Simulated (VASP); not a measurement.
# MnSe (zincblende type) (F-43m) in VASP: single point with r2SCAN

Aim: the single point of MnSe (zincblende type) with r2SCAN.

Program: VASP 6.6.1. These are calculated values, not measurements. Logs are shortened: lines on timing, memory, paths and dates and some standing lists are left out, and cuts for length are marked.

### Step 1. The cell of the first run

It takes space group F-43m (No. 216, cubic). Conventional cell: a = 5.916 Å, b = 5.916 Å, c = 5.916 Å, α = 90.00°, β = 90.00°, γ = 90.00°. Within 3.4 Å of Mn (site symmetry -43m) lie 4 Se at 2.56 Å. Within 3.4 Å of Se (site symmetry -43m) lie 4 Mn at 2.56 Å.

### Step 2. Single point, r2SCAN, collinear spin, ferromagnetic start

POSCAR reads:

```
MnSe
1.0
    0.0000000000      2.9579484182      2.9579484182
    2.9579484182      0.0000000000      2.9579484182
    2.9579484182      2.9579484182      0.0000000000
Mn Se
1 1
Direct
    0.0000000000      0.0000000000      0.0000000000
    0.2500000000      0.2500000000      0.2500000000
```

INCAR.step1 reads:

```
SYSTEM = MnSe
ALGO = Normal
EDIFF = 1E-4
ENCUT = 520
GGA = PE
ISMEAR = -1
ISPIN = 2
LASPH = .TRUE.
LCHARG = .FALSE.
LMAXMIX = 4
LREAL = .FALSE.
LWAVE = .TRUE.
MAGMOM = 3 0
NBANDS = 20
NELM = 150
PREC = Accurate
SIGMA = 0.05
```

INCAR.step2 reads:

```
SYSTEM = MnSe
ALGO = Normal
EDIFF = 1E-6
ENCUT = 520
ISIF = 2
ISMEAR = -1
ISPIN = 2
ISTART = 1
LASPH = .TRUE.
LCHARG = .FALSE.
LMAXMIX = 4
LMIXTAU = .TRUE.
LORBIT = 11
LREAL = .FALSE.
LWAVE = .FALSE.
MAGMOM = 3 0
METAGGA = R2SCAN
NBANDS = 20
NELM = 150
PREC = Accurate
SIGMA = 0.05
```

KPOINTS reads:

```
k-points
0
G
  12 12 12
  0 0 0
```

Potentials or basis: VASP PAW PBE potentials, release 64 (Mn_pv, Se).

On the command line:

```sh
> cat potpaw_PBE.64/Mn_pv/POTCAR potpaw_PBE.64/Se/POTCAR > POTCAR
> cp INCAR.step1 INCAR
> mpirun -np 1 vasp_std > vasp.out
> cp INCAR.step2 INCAR
> mpirun -np 1 vasp_std > vasp.out
```

OUTCAR:

```text
SYSTEM = MnSe
   EDIFF = 1E-6
   ENCUT = 520
   ISIF = 2
   ISMEAR = -1
   ISPIN = 2
   ISTART = 1
   LASPH = .TRUE.
   LORBIT = 11
   LREAL = .FALSE.
   METAGGA = R2SCAN
   NELM = 150
   PREC = Accurate

 ion  position               nearest neighbor table
   1  0.000  0.000  0.000-   2 2.56   2 2.56   2 2.56   2 2.56
   2  0.250  0.250  0.250-   1 2.56   1 2.56   1 2.56   1 2.56

  LATTYP: Found a face centered cubic cell.
 ALAT       =     5.9158968364

  Lattice vectors:

 A1 = (   0.0000000000,   2.9579484182,   2.9579484182)
 A2 = (   2.9579484182,   0.0000000000,   2.9579484182)
 A3 = (   2.9579484182,   2.9579484182,   0.0000000000)

Analysis of symmetry for initial positions (statically):
=====================================================================
 Subroutine PRICEL returns:
 Original cell was already a primitive cell.

 Routine SETGRP: Setting up the symmetry group for a
 face centered cubic supercell.

 Subroutine GETGRP returns: Found 24 space group operations
 (whereof 24 operations were pure point group operations)
 out of a pool of 48 trial point group operations.

The static configuration has the point symmetry T_d .

Analysis of symmetry for dynamics (positions and initial velocities):
=====================================================================
 Subroutine PRICEL returns:
 Original cell was already a primitive cell.

 Routine SETGRP: Setting up the symmetry group for a
 face centered cubic supercell.

 Subroutine GETGRP returns: Found 24 space group operations
 (whereof 24 operations were pure point group operations)
 out of a pool of 48 trial point group operations.

The dynamic configuration has the point symmetry T_d .

Analysis of structural, dynamic, and magnetic symmetry:
=====================================================================
 Subroutine PRICEL returns:
 Original cell was already a primitive cell.

 Routine SETGRP: Setting up the symmetry group for a
 face centered cubic supercell.

 Subroutine GETGRP returns: Found 24 space group operations
 (whereof 24 operations were pure point group operations)
 out of a pool of 48 trial point group operations.

The overall configuration has the point symmetry T_d .

 Subroutine INISYM returns: Found 24 space group operations
 (whereof 24 operations are pure point group operations),
 and found     1 'primitive' translations

----------------------------------------------------------------------------------------

                                     Primitive cell

  volume of cell :      51.7609

  direct lattice vectors                    reciprocal lattice vectors
     0.000000000  2.957948418  2.957948418    -0.169036078  0.169036078  0.169036078
     2.957948418  0.000000000  2.957948418     0.169036078 -0.169036078  0.169036078
     2.957948418  2.957948418  0.000000000     0.169036078  0.169036078 -0.169036078

  length of vectors
     4.183170770  4.183170770  4.183170770     0.292779076  0.292779076  0.292779076

  position of ions in fractional coordinates (direct lattice)
     0.000000000  0.000000000  0.000000000
     0.250000000  0.250000000  0.250000000

  ion indices of the primitive-cell ions
   primitive index   ion index
                 1           1
                 2           2

----------------------------------------------------------------------------------------

 KPOINTS: k-points

Automatic generation of k-mesh.
 Grid dimensions read from file:
 generate k-points for:   12   12   12

 Generating k-lattice:

  Cartesian coordinates                     Fractional coordinates (reciprocal lattice)
    -0.014086340  0.014086340  0.014086340     0.083333333  0.000000000  0.000000000
     0.014086340 -0.014086340  0.014086340     0.000000000  0.083333333  0.000000000
     0.014086340  0.014086340 -0.014086340     0.000000000  0.000000000  0.083333333

  Length of vectors
     0.024398256  0.024398256  0.024398256

  Shift w.r.t. Gamma in fractional coordinates (k-lattice)
     0.000000000  0.000000000  0.000000000

 Subroutine IBZKPT returns following result:
 ===========================================

 Found     72 irreducible k-points:

 Following reciprocal coordinates:
            Coordinates               Weight
  0.000000  0.000000  0.000000      1.000000
  0.083333  0.000000  0.000000      8.000000
  0.166667  0.000000  0.000000      8.000000
  0.250000  0.000000  0.000000      8.000000
  0.333333  0.000000  0.000000      8.000000
  0.416667  0.000000  0.000000      8.000000
[... 16 lines left out ...]
  0.500000  0.166667  0.000000     24.000000
 -0.416667  0.166667  0.000000     24.000000
 [... further k-points ...]
   k-points           NKPTS =     72   k-points in BZ     NKDIM =     72   number of bands    NBANDS=     20
   number of dos      NEDOS =    301   number of ions     NIONS =      2
   total plane-waves  NPLWV =  32768
   dimension x,y,z NGX =    32 NGY =   32 NGZ =   32
   dimension x,y,z NGXF=    64 NGYF=   64 NGZF=   64
   ions per type =               1   1
   NGX,Y,Z   is equivalent  to a cutoff of  12.72, 12.72, 12.72 a.u.
   NGXF,Y,Z  is equivalent  to a cutoff of  25.43, 25.43, 25.43 a.u.
 SYSTEM =  MnSe
   PREC   = accura    normal or accurate (medium, high low for compatibility)
   ISTART =      1    job   : 0-new  1-cont  2-samecut
   ICHARG =      0    charge: 1-file 2-atom 10-const
   ISPIN  =      2    spin polarized calculation?
   LNONCOLLINEAR =      F non collinear calculations
   LSORBIT =      F    spin-orbit coupling
   LASPH  =      T    aspherical Exc in radial PAW
   ENCUT  =  520.0 eV  38.22 Ry    6.18 a.u.   7.78  7.78  7.78*2*pi/ulx,y,z
   NELM   =    150;   NELMIN=  2; NELMDL=  0     # of ELM steps
   EDIFF  = 0.1E-05   stopping-criterion for ELM
   LREAL  =      F    real-space projection
   EDIFFG = 0.1E-04   stopping-criterion for IOM
   NSW    =      0    number of steps for IOM
   IBRION =     -1    ionic relax: 0-MD 1-quasi-New 2-CG
   NFREE  =      0    steps in history (QN), initial steepest desc. (CG)
   ISIF   =      2    stress and relaxation
   ISYM   =      2    0-nonsym 1-usesym 2-fastsym
   POTIM  = 0.5000    time-step for ionic-motion
   TEBEG  =    0.0;   TEEND  =   0.0 temperature during run
   PSTRESS=    0.0 pullay stress
   NELECT =      19.0000    total number of electrons
   NUPDOWN=      -1.0000    fix difference up-down
   EMIN   =  10.00;   EMAX   =-10.00  energy-range for DOS
   EFERMI =   0.00;   METHOD = LEGACY
   ISMEAR =    -1;   SIGMA  =   0.05  broadening in eV -4-tet -1-fermi 0-gaus
   EFERMI_NEDOS =   21; number of points for ismear=-14 and -15
   IALGO  =     38    algorithm
   IMIX   =      4    mixing-type and parameters
     AMIX     =   0.40;   BMIX     =  1.00
     AMIX_MAG =   1.60;   BMIX_MAG =  1.00
  volume/ion in A,a.u.               =      25.88       174.65
  Fermi-wavevector in a.u.,A,eV,Ry     =   1.172174  2.215088 18.694296  1.373992
  Thomas-Fermi vector in A             =   2.308607
   LORBIT       =     11    0 simple, 1 ext, 2 COOP (PROOUT), +10 PAW based schemes
   METAGGA = R2SCAN    functional components
   LHFCALC =     F    Hartree Fock is set to
   AEXX    =    0.0000 exact exchange contribution
   IVDW    =     0    specifies the selected vdW correction
   LEPSILON=     F    determine dielectric tensor
   LRPA    =     F    only Hartree local field effects (RPA)
 spin polarized calculation
  energy-cutoff  :      520.00
  volume of cell :       51.76
 maximum number of plane-waves:      1411
   NGX = 15   NGY = 15   NGZ = 15

 number of electron      18.9999993 magnetization       4.9999970

 Free energy of the ion-electron system (eV)
  ---------------------------------------------------
  ext. energy  EPLUGINS =         0.00000000
  ---------------------------------------------------
  free energy    TOTEN  =       -30.88366239 eV

  energy without entropy =      -30.88365786  energy(sigma->0) =      -30.88366013

 E-fermi :   3.5671     XC(G=0):  -9.4121

 val. band max:        3.2128802781   @ k =   0.0000   0.0000   0.0000
 cond. band min:       4.0111002147   @ k =   0.5000   0.5000   0.0000
 fundamental gap:      0.7982199366
 Fermi energy:         3.5671402120

 spin component 1

 k-point     1 :       0.0000    0.0000    0.0000
  band No.  band energies     occupation
      1     -50.0419      1.00000
      2     -50.0419      1.00000
      3     -50.0418      1.00000
      4     -10.9371      1.00000
      5      -1.7359      1.00000
      6      -1.7359      1.00000
[... 12 lines left out ...]
     19      14.0968      0.00000
     20      15.1358      0.00000
[... 507 lines left out ...]
 k-point    24 :      -0.4167    0.1667    0.0000
  band No.  band energies     occupation
      1     -50.0433      1.00000
      2     -50.0424      1.00000
      3     -50.0421      1.00000
      4     -10.3142      1.00000
      5      -2.0422      1.00000
      6      -1.6107      1.00000
[... 12 lines left out ...]
     19      15.0832      0.00000
     20      17.2280      0.00000

 [... further k-points ...]

 spin component 2

 k-point     1 :       0.0000    0.0000    0.0000
  band No.  band energies     occupation
      1     -43.8275      1.00000
      2     -43.8275      1.00000
      3     -43.8274      1.00000
      4     -10.7178      1.00000
      5       0.4508      1.00000
      6       0.4508      1.00000
[... 12 lines left out ...]
     19      15.2515      0.00000
     20      16.1909      0.00000
[... 507 lines left out ...]
 k-point    24 :      -0.4167    0.1667    0.0000
  band No.  band energies     occupation
      1     -43.8301      1.00000
      2     -43.8284      1.00000
      3     -43.8280      1.00000
      4     -10.1254      1.00000
      5      -1.4180      1.00000
      6      -0.0173      1.00000
[... 12 lines left out ...]
     19      16.0964      0.00000
     20      18.2845      0.00000

 [... further k-points ...]

------------------------ aborting loop because EDIFF is reached ----------------------------------------

  FORCE on cell =-STRESS in cart. coord.  units (eV):
  Direction    XX          YY          ZZ          XY          YZ          ZX
  --------------------------------------------------------------------------------------
  -------------------------------------------------------------------------------------
  Total        0.0936990      0.0936990      0.0936990     -0.0000000     -0.0000000     -0.0000000
  in kB        2.9003065      2.9003065      2.9003065     -0.0000000     -0.0000000     -0.0000000
  external PRESSURE =       2.9003065 kB  Pullay stress =       0.0000000 kB

 VOLUME and BASIS-vectors are now :
 -----------------------------------------------------------------------------
  energy-cutoff  :      520.00
  volume of cell :       51.76
      direct lattice vectors                 reciprocal lattice vectors
     0.000000000  2.957948418  2.957948418    -0.169036078  0.169036078  0.169036078
     2.957948418  0.000000000  2.957948418     0.169036078 -0.169036078  0.169036078
     2.957948418  2.957948418  0.000000000     0.169036078  0.169036078 -0.169036078

 POSITION                                       TOTAL-FORCE (eV/Angst)
 -----------------------------------------------------------------------------------
      0.00000      0.00000      0.00000         0.000000      0.000000      0.000000
      1.47897      1.47897      1.47897        -0.000000     -0.000000     -0.000000
 -----------------------------------------------------------------------------------
    total drift:                                0.000007      0.000007      0.000007

  FREE ENERGIE OF THE ION-ELECTRON SYSTEM (eV)
  ---------------------------------------------------
  free  energy   TOTEN  =       -30.8836623917 eV

  energy  without entropy=      -30.8836578630  energy(sigma->0) =      -30.88366013

 total charge

# of ion       s       p       d       tot
------------------------------------------
    1        0.269   6.188   4.863  11.320
    2        1.427   2.517   0.024   3.967
--------------------------------------------------
tot          1.695   8.705   4.887  15.287

 magnetization (x)

# of ion       s       p       d       tot
------------------------------------------
    1        0.054   0.060   4.377   4.491
    2        0.012   0.036   0.016   0.064
--------------------------------------------------
tot          0.066   0.096   4.393   4.555
```

Wall time 11 min (1 thread of Intel Xeon 8259CL, shared host); peak memory 0.29 GiB.

What came out:

* Free energy: -30.8837 eV
* Pressure: 0.3 GPa
* Band gap on the k mesh: 0.80 eV (least direct gap 0.88 eV)
* Net moment: 5.00 μB per cell
* Site moments: Mn +4.49; Se +0.06 μB
* Valence electrons inside the program's atomic spheres: Mn 11.32; Se 3.97

Levels at points of the mesh, in eV from the valence-band top:
Spin up:
```tsv
k point	band 10	band 11	band 12	band 13	band 14	band 15
(0.00, 0.00, 0.00)	0.00	0.00	0.00	0.88	5.78	5.78
(0.50, 0.00, 0.00)	-3.55	-0.97	-0.97	2.71	6.19	6.19
(0.50, 0.50, 0.00)	-3.25	-2.41	-2.41	2.64	4.02	9.49
```
Spin down:
```
           k point  band 4  band 5  band 6  band 7  band 8  band 9  band 10  band 11
(0.00, 0.00, 0.00)  -13.93   -2.76   -2.76   -2.76    1.76    1.76     2.16     3.75
(0.50, 0.00, 0.00)  -13.39   -4.84   -2.76   -2.76    1.72    1.86     1.86     2.78
(0.50, 0.50, 0.00)  -13.21   -4.72   -3.01   -3.01    0.80    1.65     2.14     2.14
```

Caveat: the PAW data sets were made with another functional, which shifts forces and pressure a little; a cell with one magnetic atom can't hold antiferromagnetic order, which such compounds often take. A k mesh can miss the band edges.
